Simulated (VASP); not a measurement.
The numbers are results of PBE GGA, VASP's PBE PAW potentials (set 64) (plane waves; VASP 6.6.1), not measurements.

VASP ran on this input.

### INCAR
```
! general
SYSTEM   =  GeF4
PREC     =  Accurate
ENCUT    =  750   ! plane-wave cut-off (eV)
LREAL    =  .False.   ! projection in real space or not
LASPH    =  .True.

! electronic loop
EDIFF    =  1E-6
NELM     =  100   ! most electronic steps
ALGO     =  Normal
LMAXMIX  =  4   ! l cut-off of mixed one-centre charges

! smearing
ISMEAR   =  0   ! Gaussian
SIGMA    =  0.05

! functional
GGA      =  PE

! ions
ISIF     =  2

! output
LWAVE    =  .False.
LCHARG   =  .False.
```

### POSCAR
```
GeF4
4.6003270
 -0.5773502623   0.5773502623   0.5773502623
  0.5773502623  -0.5773502623   0.5773502623
  0.5773502623   0.5773502623  -0.5773502623
Ge F
1 4
Cart
  0.0000000000   0.0000000000   0.0000000000
  0.3640655284  -0.3640655284   0.3640655284
  0.2132847339   0.2132847339   0.2132847339
 -0.3640655284   0.3640655284   0.3640655284
  0.3640655284   0.3640655284  -0.3640655284
```

KPOINTS:
```
Automatic mesh
0
Gamma
5 5 5
0 0 0
```

POTCAR, in this order: Ge_d F (PBE.64 set). Program: vasp_std.

Output of the run:

**OSZICAR**
```
       N       E                     dE             d eps       ncg     rms          rms(c)
DAV:   1     0.570656330775E+03    0.57066E+03   -0.27268E+04   597   0.402E+03
DAV:   2     0.468566105306E+02   -0.52380E+03   -0.51025E+03   604   0.100E+03
DAV:   3    -0.221347435583E+02   -0.68991E+02   -0.68712E+02   505   0.224E+02
DAV:   4    -0.259736401694E+02   -0.38389E+01   -0.38321E+01   676   0.592E+01
DAV:   5    -0.260504347171E+02   -0.76795E-01   -0.76759E-01   550   0.793E+00    0.107E+01
DAV:   6    -0.233602401025E+02    0.26902E+01   -0.90229E+00   712   0.796E+01    0.439E+00
DAV:   7    -0.233266054790E+02    0.33635E-01   -0.80069E-01   572   0.686E+00    0.239E+00
DAV:   8    -0.232941556067E+02    0.32450E-01   -0.14257E-01   655   0.513E+00    0.448E-01
DAV:   9    -0.232923200238E+02    0.18356E-02   -0.21210E-02   744   0.456E+00    0.159E-01
DAV:  10    -0.232928423500E+02   -0.52233E-03   -0.36791E-03   580   0.538E-01    0.748E-02
DAV:  11    -0.232928851706E+02   -0.42821E-04   -0.29648E-04   597   0.234E-01    0.387E-02
DAV:  12    -0.232928891148E+02   -0.39443E-05   -0.14408E-05   675   0.363E-02    0.201E-02
DAV:  13    -0.232928911127E+02   -0.19979E-05   -0.10999E-05   583   0.868E-02    0.238E-03
DAV:  14    -0.232928911905E+02   -0.77726E-07   -0.47819E-07   320   0.165E-02
   1 F= -.23292891E+02 E0= -.23292891E+02  d E =-.222250E-15
```

File OUTCAR:
```
------------------------ aborting loop because EDIFF is reached ----------------------------------------
  FORCE on cell =-STRESS in cart. coord.  units (eV):
  Direction    XX          YY          ZZ          XY          YZ          ZX
  --------------------------------------------------------------------------------------
  Total        1.9828898      1.9828898      1.9828898      0.0000000     -0.0000000     -0.0000000
  in kB       42.3901513     42.3901513     42.3901513      0.0000000     -0.0000000     -0.0000000
  external PRESSURE =      42.3901513 kB  Pullay stress =       0.0000000 kB
  volume of cell :       74.95
      direct lattice vectors                 reciprocal lattice vectors
    -2.656000000  2.656000000  2.656000000     0.000000000  0.188253012  0.188253012
     2.656000000 -2.656000000  2.656000000     0.188253012  0.000000000  0.188253012
     2.656000000  2.656000000 -2.656000000     0.188253012  0.188253012  0.000000000
  FREE ENERGIE OF THE ION-ELECTRON SYSTEM (eV)
  ---------------------------------------------------
  free  energy   TOTEN  =       -23.2928911905 eV

  energy  without entropy=      -23.2928911905  energy(sigma->0) =      -23.29289119
```
(Selected blocks of OUTCAR.)

The structure comes from a computed database's GeF4 entry (I-43m); how it stands against other phases isn't given here. The cell was not relaxed at this level. The run is one of a series of settings (ENCUT = 750 against the base run), some of them coarse on purpose.
